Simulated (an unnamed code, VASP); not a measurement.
# Cu (Cu(110)-(1x2) missing row) in two plane-wave programs

One calculation is typed for both programs; each brings its own data sets and cutoff. How far apart do they land? The cell is taken from a series of runs on this material, whose earlier steps may have relaxed, scaled, displaced or heated it; both programs get it as it stands.

Method: plane waves, with VASP 6.6.1 beside it; single point at PBE with D3(BJ), in the unnamed code.

### Step 1. The starting structure

The cell holds 9 atoms: 9 Cu. Its edges and angles: a = 7.220 Å, b = 2.553 Å, c = 22.105 Å, α = 90.0°, β = 90.0°, γ = 90.0°. Vacuum lies along c.

### Step 2. The unnamed code: relaxation, PBE with D3(BJ)

The unnamed code runs on its default PAW (the set named soft_2) files.

This run makes the geometry at which the two programs are then compared.

input.yaml

```yaml
crystal:
  lattice:
    - [7.22, 0.0, 0.0]
    - [0.0, 2.5526554801, 0.0]
    - [0.0, 0.0, 22.1053109602]
  atoms:
    - { symbol: Cu, position: [0.0, 0.0, 0.384522978] }
    - { symbol: Cu, position: [0.5, 0.0, 0.384522978] }
    - { symbol: Cu, position: [0.25, 0.5, 0.442261489] }
    - { symbol: Cu, position: [0.75, 0.5, 0.442261489] }
    - { symbol: Cu, position: [0.0, 0.0, 0.5] }
    - { symbol: Cu, position: [0.5, 0.0, 0.5] }
    - { symbol: Cu, position: [0.25, 0.5, 0.557738511] }
    - { symbol: Cu, position: [0.75, 0.5, 0.557738511] }
    - { symbol: Cu, position: [0.0, 0.0, 0.615477022] }
kpoints:
  mp_grid: { grid: [4, 11, 1] }
hamiltonian:
  xc: pbe
  dispersion: d3bj
scf:
  occupations: { method: fermi_dirac, width: 0.1 }
  convergence: { dr2_threshold: 1.0e-08 }
efield:
  axis: 3
  dipole_correction: true
  ramp_position: 0.97
  ramp_width: 0.06
relax:
  f_tol: 0.015
  max_steps: 90
  constraints: [{ sites: [0, 1, 2, 3] }]
output:
  write_potential: true
  write_density: true
  volumetric_format: npy
```

The run is started by

```console
$ dft run input.yaml --threads 4 --pin off --max-ram 6144MiB --backend cpu --events-out ev --progress --plain --runs-dir out
```

Numbers of over 12 decimals in the logs are rounded to 6 here.

What it wrote:

```text
Engine: dft, x86_64-unknown-linux-gnu
Pseudopotentials: kind: paw
Pseudopotential: Cu, paw, valence charge 19, recommended cutoff 420 eV (normal), Cu.paw
Functional definition: PBE
  parameter kappa = 0.804
  parameter beta = 0.066725
  exchange = pbe_x(kappa = kappa, mu = beta*pi^2/3)
  correlation = pbe_c(beta = beta)
Crystal: 9 atoms, lattice volume = 407.405 Å³
Basis set: ecut = 420 eV, 7981 PW (Γ), exchange–correlation on 100×36×300 points (8 copies of the dense FFT grid, shifted against one another)
Bands: 103, of which v1, the nominal top of the filled ones, is band 86 counted from 1 (85 counted from 0)
Symmetry: 4 space group operations
Space group: Pmm2 (ITA 25), of the structure as read, at distance tolerance 7.4e-5 Å
k-points: 18 of 44
Non-local potential: Cu, projectors of the file, l = 0: 3, l = 1: 2, l = 2: 3, l = 3: 1
PAW form: soft (Blöchl's): semilocal exchange-correlation on the pseudo side does not see the compensation charge
PAW one-centre angular grid: Cu, 590 points (default); XC on 64 Gauss nodes
Initial density: superposition of atomic densities (neutral atoms: chi_scale 0, normalization atom), corrected by the library's trained network
Initial wavefunctions: pseudopotential atomic-orbital guess
Functional: x = pbe(κ = 0.804, μ = 0.219515), c = pbe(β = 0.066725)
SCF iter   1: F=—  HF=-59626.126190 eV  |F-HF|=—  |Δ(HF+E_count)|=         —  Δρ=1.98e-3  dr2=5.23e-2  ethr=1.77e-3  p=-0.020 e·Å  D=-8.92e-3 V/Å  ΔV_dip=0.20 eV  dr2_dipole=6.68e-3  V_vac-E_F(+/−)=4.49/4.29 eV  ⟨swp⟩=9.6  Hψ=8732  notcnv=0  defer=51
efield: sawtooth ramp at fractional position 0.9700 (set: `efield.ramp_position`, or a place that a band, a saddle search or an elastic batch's reference lends), width 0.0600; the density the first Hamiltonian is built on has a dipole p = -0.020 e·Å; the dipole correction subtracts the counter field D = -8.92e-3 V/Å, which shifts the + side's vacuum level by +0.20 eV against the − side's; the planar-averaged density in the ramp window peaks in size at 6.1e-6 e/Å³
preconditioner: auto → LDOS  [metal: Δε(μ)=0.028 eV  Ē_g=7.483 eV  σ=0.100 eV  W_gap=0.07  n_scr=68 (ndim 8)  ℏωp=18.3 eV  f_vac=0.672  D(μ)=2.55/eV (n_scr^D=16)  β→1.0]
SCF iter   2: F=—  HF=-59626.152833 eV  |F-HF|=—  |Δ(HF+E_count)|=   2.66e-2  Δρ=5.05e-3  dr2=7.53e-2  ethr=3.06e-5  p=-0.014 e·Å  D=-6.15e-3 V/Å  ΔV_dip=0.14 eV  dr2_dipole=6.42e-4  V_vac-E_F(+/−)=4.54/4.40 eV  ⟨swp⟩=2.4  Hψ=3697  notcnv=0  defer=106
SCF iter   3: F=—  HF=-59626.146608 eV  |F-HF|=—  |Δ(HF+E_count)|=   6.22e-3  Δρ=4.16e-3  dr2=4.00e-2  ethr=3.06e-5  p=-0.010 e·Å  D=-4.66e-3 V/Å  ΔV_dip=0.10 eV  dr2_dipole=4.95e-5  V_vac-E_F(+/−)=4.51/4.41 eV  ⟨swp⟩=2.0  Hψ=3491  notcnv=0  defer=106
SCF iter   4: F=—  HF=-59626.137484 eV  |F-HF|=—  |Δ(HF+E_count)|=   9.12e-3  Δρ=5.76e-4  dr2=8.30e-4  ethr=2.34e-5  p=-0.012 e·Å  D=-5.34e-3 V/Å  ΔV_dip=0.12 eV  dr2_dipole=3.61e-6  V_vac-E_F(+/−)=4.49/4.38 eV  ⟨swp⟩=2.1  Hψ=2907  notcnv=0  defer=104
SCF iter   5: F=—  HF=-59626.137294 eV  |F-HF|=—  |Δ(HF+E_count)|=   1.90e-4  Δρ=3.57e-4  dr2=3.22e-4  ethr=4.85e-7  p=-0.013 e·Å  D=-5.62e-3 V/Å  ΔV_dip=0.12 eV  dr2_dipole=1.53e-7  V_vac-E_F(+/−)=4.50/4.38 eV  ⟨swp⟩=2.7  Hψ=3630  notcnv=0  defer=103
SCF iter   6: F=—  HF=-59626.137247 eV  |F-HF|=—  |Δ(HF+E_count)|=   4.72e-5  Δρ=4.66e-5  dr2=1.12e-5  ethr=1.89e-7  p=-0.012 e·Å  D=-5.54e-3 V/Å  ΔV_dip=0.12 eV  dr2_dipole=1.67e-8  V_vac-E_F(+/−)=4.50/4.38 eV  ⟨swp⟩=2.0  Hψ=2551  notcnv=0  defer=103
SCF iter   7: F=—  HF=-59626.137116 eV  |F-HF|=—  |Δ(HF+E_count)|=   1.31e-4  Δρ=7.20e-5  dr2=1.44e-5  ethr=6.57e-9  p=-0.012 e·Å  D=-5.50e-3 V/Å  ΔV_dip=0.12 eV  dr2_dipole=2.32e-7  V_vac-E_F(+/−)=4.50/4.38 eV  ⟨swp⟩=2.8  Hψ=3605  notcnv=0  defer=100
SCF iter   8: F=—  HF=-59626.137115 eV  |F-HF|=—  |Δ(HF+E_count)|=   4.24e-7  Δρ=2.49e-5  dr2=2.08e-6  ethr=6.57e-9  p=-0.012 e·Å  D=-5.48e-3 V/Å  ΔV_dip=0.12 eV  dr2_dipole=3.54e-8  V_vac-E_F(+/−)=4.50/4.38 eV  ⟨swp⟩=2.0  Hψ=2652  notcnv=0  defer=100
SCF iter   9: F=—  HF=-59626.137116 eV  |F-HF|=—  |Δ(HF+E_count)|=   2.89e-7  Δρ=8.53e-6  dr2=2.65e-7  ethr=1.22e-9  p=-0.012 e·Å  D=-5.48e-3 V/Å  ΔV_dip=0.12 eV  dr2_dipole=7.80e-9  V_vac-E_F(+/−)=4.50/4.38 eV  ⟨swp⟩=2.0  Hψ=2616  notcnv=0  defer=100
SCF iter  10: F=—  HF=-59626.137116 eV  |F-HF|=—  |Δ(HF+E_count)|=   2.72e-7  Δρ=5.47e-6  dr2=7.73e-8  ethr=1.55e-10  p=-0.012 e·Å  D=-5.47e-3 V/Å  ΔV_dip=0.12 eV  dr2_dipole=3.76e-13  V_vac-E_F(+/−)=4.50/4.38 eV  ⟨swp⟩=2.0  Hψ=2649  notcnv=0  defer=100
SCF iter  11: F=-59626.137116 eV  HF=-59626.137116 eV  |F-HF|=3.17e-8  |Δ(HF+E_count)|=   7.70e-8  Δρ=1.53e-6  dr2=7.29e-9  ethr=5.85e-12  p=-0.012 e·Å  D=-5.47e-3 V/Å  ΔV_dip=0.12 eV  dr2_dipole=7.03e-11  V_vac-E_F(+/−)=4.50/4.38 eV  ⟨swp⟩=7.4  Hψ=12597  notcnv=0
SCF 1 converged in 11 iterations: F = -59626.137116 eV  dr2 = 7.29e-9
[...]
SCF iter   3: F=—  HF=-59626.194658 eV  |F-HF|=—  |Δ(HF+E_count)|=   1.47e-5  Δρ=5.50e-4  dr2=7.42e-4  ethr=2.33e-7  p=-0.017 e·Å  D=-7.36e-3 V/Å  ΔV_dip=0.16 eV  dr2_dipole=6.55e-6  V_vac-E_F(+/−)=4.56/4.39 eV  ⟨swp⟩=2.2  Hψ=3319  notcnv=0  defer=106
SCF iter   4: F=—  HF=-59626.194545 eV  |F-HF|=—  |Δ(HF+E_count)|=   1.14e-4  Δρ=2.14e-4  dr2=1.15e-4  ethr=2.33e-7  p=-0.016 e·Å  D=-7.30e-3 V/Å  ΔV_dip=0.16 eV  dr2_dipole=1.25e-7  V_vac-E_F(+/−)=4.56/4.39 eV  ⟨swp⟩=2.0  Hψ=2514  notcnv=0  defer=106
SCF iter   5: F=—  HF=-59626.194526 eV  |F-HF|=—  |Δ(HF+E_count)|=   1.83e-5  Δρ=5.67e-5  dr2=7.63e-6  ethr=6.74e-8  p=-0.016 e·Å  D=-7.22e-3 V/Å  ΔV_dip=0.16 eV  dr2_dipole=1.49e-8  V_vac-E_F(+/−)=4.55/4.39 eV  ⟨swp⟩=2.0  Hψ=2479  notcnv=0  defer=106
SCF iter   6: F=—  HF=-59626.194412 eV  |F-HF|=—  |Δ(HF+E_count)|=   1.14e-4  Δρ=1.09e-5  dr2=3.09e-7  ethr=4.46e-9  p=-0.016 e·Å  D=-7.20e-3 V/Å  ΔV_dip=0.16 eV  dr2_dipole=4.33e-9  V_vac-E_F(+/−)=4.55/4.39 eV  ⟨swp⟩=2.0  Hψ=2680  notcnv=0  defer=106
SCF iter   7: F=—  HF=-59626.194412 eV  |F-HF|=—  |Δ(HF+E_count)|=   4.38e-7  Δρ=5.44e-6  dr2=7.92e-8  ethr=1.81e-10  p=-0.016 e·Å  D=-7.19e-3 V/Å  ΔV_dip=0.16 eV  dr2_dipole=2.28e-9  V_vac-E_F(+/−)=4.55/4.39 eV  ⟨swp⟩=2.1  Hψ=3243  notcnv=0  defer=106
SCF iter   8: F=—  HF=-59626.194412 eV  |F-HF|=—  |Δ(HF+E_count)|=   7.97e-8  Δρ=2.26e-6  dr2=1.38e-8  ethr=4.63e-11  p=-0.016 e·Å  D=-7.19e-3 V/Å  ΔV_dip=0.16 eV  dr2_dipole=2.67e-10  V_vac-E_F(+/−)=4.55/4.39 eV  ⟨swp⟩=2.0  Hψ=2574  notcnv=0  defer=106
SCF iter   9: F=-59626.194413 eV  HF=-59626.194413 eV  |F-HF|=9.14e-9  |Δ(HF+E_count)|=   2.29e-8  Δρ=4.31e-7  dr2=8.06e-10  ethr=5.85e-12  p=-0.016 e·Å  D=-7.19e-3 V/Å  ΔV_dip=0.16 eV  dr2_dipole=4.82e-11  V_vac-E_F(+/−)=4.55/4.39 eV  ⟨swp⟩=8.4  Hψ=11323  notcnv=0
SCF 4 converged in 9 iterations: F = -59626.194413 eV  dr2 = 8.06e-10
relax step   4: F+E_penalty+E_count = -59626.19441252 eV  Δ(F+E_penalty+E_count) = -3.591e-4 eV  max|allowed force component| = 1.145e-2 eV/Å  Δτ_max = 0.0066 Å  (9 SCF iters, accepted)
NSCF: frozen V_eff on 18 k-points
the search or the solves at the SCF's close seem to have found levels that the self-consistency loop had missed (the run counts 1). By its estimate they hold under 1e-12 electrons; where the run keeps them, the occupations were computed again with them
SCF converged after 9 iterations
Free energy (F): -59626.194413 eV
Harris-Foulkes:  -59626.194413 eV  (|F-HF|=9.14e-9)
Internal energy: -59626.107785 eV  (E = F + TS)
E sigma→0 (E₀):  -59626.151099 eV
Entropy (-TS):   -0.086627 eV (-9.625 meV/atom)
Fermi energy:    1.100109 eV
Dipole field:    D = -0.007187 V/Å  (p = -0.016181 e·Å, saw-weighted, corrected)
Work function:   Φ+ = 4.5525 eV   Φ− = 4.3936 eV
Levels:          The Fermi level and band energies are counted from a zero that moves with the ramp; work functions are not
--- Per-component energies (eV) ---
  E_band       = -5867.480576
  E_kinetic    = 2696.242790
  E_local      = -329368.252390  (includes V_loc(G=0)·N_el)
  E_nonlocal   = 3528.803202
  E_hartree    = 161203.335543
  E_xc         = -797.478966
  E_vxc        = -1028.296306  (∫ρ·V_xc dr)
  E_paw        = -14985.107656  (= ΣΔE_a)
  E_vpaw       = -4102.265372  (= ΣTr[D̂ρ^β])
  E_aug_tail   = 0.002482  (compensation charges beyond the density's cutoff)
  E_efield     = 0.000058  (sawtooth field / dipole correction)
  E_vefield    = -0.386038  (∫n·V_field dr)
  E_ewald      = 118099.577551
  E_disp       = -3.230401  (pairwise vdW)
  E_smearing   = -0.086627  (= −TS)
  E_closure    = 0.000000  (closes the sum)
  Σ components = -59626.194413   (vs F -59626.194413, Δ=0.00e0)
--- Forces (eV/Å), atoms counted from 1 ---
  atom   1  Cu     0.00000000     0.00000000     0.38007723
  atom   2  Cu     0.00000000     0.00000000     0.46763387
  atom   3  Cu     0.12579373     0.00000000    -0.42838743
  atom   4  Cu    -0.12579373     0.00000000    -0.42838743
  atom   5  Cu     0.00000000     0.00000000     0.01144955
  atom   6  Cu     0.00000000     0.00000000     0.00411635
  atom   7  Cu     0.00160571     0.00000000    -0.00222473
  atom   8  Cu    -0.00160571     0.00000000    -0.00222473
  atom   9  Cu     0.00000000     0.00000000    -0.00207243
  max |Σ_I F_I| component: 1.97e-5 eV/Å
--- Band table (eV; the first three rows and the last of 18) ---
  k-point 0: bands = [... 82 lower, -0.3692, -0.3075, -0.2277, -0.2155, 0.1920, 0.3910, 1.5113, 1.9644, ... 13 higher]
  k-point 1: bands = [... 82 lower, -0.3566, -0.3465, -0.3110, 0.0148, 0.5683, 0.6720, 1.9628, 2.1568, ... 13 higher]
  k-point 2: bands = [... 82 lower, -0.2973, -0.1609, -0.0972, 0.3785, 1.2134, 1.2824, 2.6957, 2.9739, ... 13 higher]
  k-point 17: bands = [... 82 lower, 0.6270, 1.9003, 2.1503, 2.2221, 2.5053, 3.8105, 4.0163, 4.0394, ... 13 higher]
--- Relaxed structure (4 steps of the walk, 4 accepted, 0 SCFs on fresh bases) ---
  F+E_penalty+E_count = -59626.19441252 eV   max|allowed force component| = 1.145e-2 eV/Å
  atoms:
    - { symbol: Cu, position: [0.0, 0.0, 0.384522978] }
    - { symbol: Cu, position: [0.5, 0.0, 0.384522978] }
    - { symbol: Cu, position: [0.25, 0.5, 0.442261] }
    - { symbol: Cu, position: [0.750000, 0.5, 0.442261] }
    - { symbol: Cu, position: [0.0, 0.0, 0.497783] }
    - { symbol: Cu, position: [0.5, 0.0, 0.500949] }
    - { symbol: Cu, position: [0.254477, 0.5, 0.556240] }
    - { symbol: Cu, position: [0.745523, 0.5, 0.556240] }
    - { symbol: Cu, position: [0.0, 0.0, 0.607290] }
```

It took 39 s on 4 threads of Intel Xeon 6975P-C (Granite Rapids), shared host; peak memory 1.4 GiB.

The column dr2 measures how far the density is from self-consistency, as an energy; F and HF (Harris–Foulkes) agree once it is small.

(Continued in part 2 of 2.)

[Lines on the potential files, build, host, timing and source positions are cut from VASP's logs without a mark.]

[Logs are printed without paths, hosts, clocks, repeated set-up lines and the standing remarks that a program may print on its own settings, such as how far it seeks lower states.]

[Hosts, paths, dates, database ids (printed as entryN), source tags and the programs' standing remarks are cut or masked in the printed files.]
